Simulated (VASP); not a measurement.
# TlB: relaxation of cell and atoms with PBE

The system is TlB.

```
Tl B
1.0
     0.00000    2.91228    2.91228
     2.91228    0.00000    2.91228
     2.91228    2.91228    0.00000
Tl B
1 1
Cartesian
  4.3684 4.3684 4.3684
  0.0000 0.0000 0.0000
```

The cell was built by a generator and needn't be a form met in nature.

```yaml
Program: VASP 6.6.1
Task: relaxation of cell and atoms
Functional: PBE
Potentials_or_basis: VASP PAW PBE potentials, release 64 (Tl_d, B)
Cutoff: 600 eV
k_mesh: 8 × 8 × 8
Occupations: fermi-dirac, width 0.05 eV
Spin: no spin polarisation
Target_pressure: 20 GPa
Further_INCAR_settings: ALGO = Normal; EDIFF = 1e-06; IBRION = 2; EDIFFG = -0.02; NSW = 60; ISIF = 3
Target_pressure: 20 GPa
```

```json
{
  "Relaxed volume": "16.62 Å³/atom",
  "Relaxed cell": "a = 3.609 Å, b = 3.609 Å, c = 3.609 Å, α = 60.00°, β = 60.00°, γ = 60.00°",
  "Space group after relaxing (to 0.05 Å)": "F-43m (No. 216)",
  "Energy change on relaxing (the enthalpy is what falls)": "+100.5 meV/atom",
  "Ionic steps": "7",
  "Pressure after relaxing": "20.0 GPa",
  "Band gap on the k mesh": "none (metal or under the smearing width)"
}
```

Step by step:
| step | energy change (eV) | largest force (eV/Å) | pressure (GPa) | volume (Å³) |
| --- | --- | --- | --- | --- |
| 1 | 0.0000 | 0.0000 | -6.41 | 49.40 |
| 2 | 2.3327 | 0.0000 | 82.13 | 25.63 |
| 3 | 0.1400 | 0.0000 | 17.85 | 33.76 |
| 4 | 0.1849 | 0.0000 | 19.45 | 33.38 |
| 5 | 0.2198 | 0.0000 | 20.65 | 33.10 |
| 6 | 0.1822 | 0.0000 | 19.33 | 33.40 |
| 7 | 0.2010 | 0.0000 | 20.04 | 33.24 |

Final structure:
```
CELL_PARAMETERS angstrom
0.00000 2.55210 2.55210
2.55210 0.00000 2.55210
2.55210 2.55210 0.00000
ATOMIC_POSITIONS crystal
Tl 0.75000 0.75000 0.75000
B 0.00000 0.00000 0.00000
```

Levels at points of the mesh, in eV from the Fermi level:
```csv
k point,band 5,band 6,band 7,band 8,band 9,band 10,band 11,band 12
"(0.00, 0.00, 0.00)",-11.33,-11.33,3.19,3.19,3.19,4.87,7.84,7.84
"(0.50, 0.00, 0.00)",-11.22,-7.81,-5.97,1.29,1.29,5.20,8.87,8.87
"(0.50, 0.50, 0.00)",-11.14,-6.18,-5.79,-1.19,-1.19,4.79,5.10,11.47
```

Wall time 67 s on 1 thread of Intel(R) Xeon(R) 6975P-C (Granite Rapids), with other jobs on the host, peak memory 0.23 GiB.

Caveat: the cell is relaxed towards a set pressure, so the enthalpy falls and the energy may rise; the volume moved by over 15 % at a fixed basis, so the end points are rough. Spin-orbit coupling is left out, which matters for the levels of Tl.
